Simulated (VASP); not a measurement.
Te$_{2}$Au (sg12): the formation energy from VASP (plane waves, PAW) at several levels of theory. The references are the elements' solids at the same level; no temperature or zero-point terms are added.    Spin-orbit coupling is left out, which can shift such energies for elements as heavy as these.

```
level   formation energy (eV/atom)
------  --------------------------
PBE                         -0.077
PBEsol                      -0.104
```

The cell of the PBE run (the average structure of calaverite; the real crystal's incommensurate modulation is left out):

```cif
data_Au2Te4
_chemical_formula_sum 'Te4 Au2'
_space_group_name_H-M_alt 'C2/m'
_space_group_IT_number 12
_space_group_name_Hall '-C 2y'
_cell_length_a 7.31458
_cell_length_b 4.25692
_cell_length_c 5.18734
_cell_angle_alpha 90.000
_cell_angle_beta 90.010
_cell_angle_gamma 90.000
loop_
_atom_site_label
_atom_site_type_symbol
_atom_site_symmetry_multiplicity
_atom_site_Wyckoff_symbol
_atom_site_fract_x
_atom_site_fract_y
_atom_site_fract_z
_atom_site_occupancy
Te1 Te 4 i 0.31524 0.00000 0.28957 1
Au1 Au 2 a 0.00000 0.00000 0.00000 1
```
(The calculation used a cell of 3 atoms; values per cell refer to that cell.)

Only levels that ran to the end are used. Left out are those held back, those with too coarse a band path, GW runs whose mesh misses a band edge, hybrids' fits of cells that aren't cubic and levels without matching references; a question may draw on a part of the rest.
